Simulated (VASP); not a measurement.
Here is the system:

```xyz
9
Lattice="4.2826 0.0000 0.0000 -2.1413 3.7088 0.0000 0.0000 0.0000 25.6312" Properties=species:S:1:pos:R:3 pbc="T T T"
Al     2.1413     1.2363     8.5749
Al     0.0000     2.4725    11.9311
Al     0.0000     0.0000    10.1721
Al     0.0000     0.0000    15.4591
Al     2.1413     1.2363    13.7001
Al     0.0000     2.4725    17.0563
Au     0.0000     2.4725     9.3043
Au     0.0000     0.0000    12.8156
Au     2.1413     1.2363    16.3269
```

All values below come from PBE GGA, VASP's PBE PAW potentials (set 64) (plane waves; VASP 6.6.1). Numerical set-up: PREC = Normal, 400 eV cut-off, 8×8×1 Γ-centred mesh, first-order Methfessel-Paxton smearing of 0.10 eV, potentials Al Au.

Unless said otherwise, spin-orbit coupling is left out, though it shifts the bands of the heavy elements here.

What does the run give for the energy per atom (σ→0), band gap (on the k-mesh) with the smallest direct gap where there is one?

The band gap (on the k-mesh) comes out as none (metal, semimetal or under 0.01 eV) and the energy per atom (σ→0) comes out as -3.777 eV/atom.

Only differences to runs with the same potentials and settings are physical.

The cell is a thin slab with vacuum, built from AuAl2 (fluorite): (111) face.
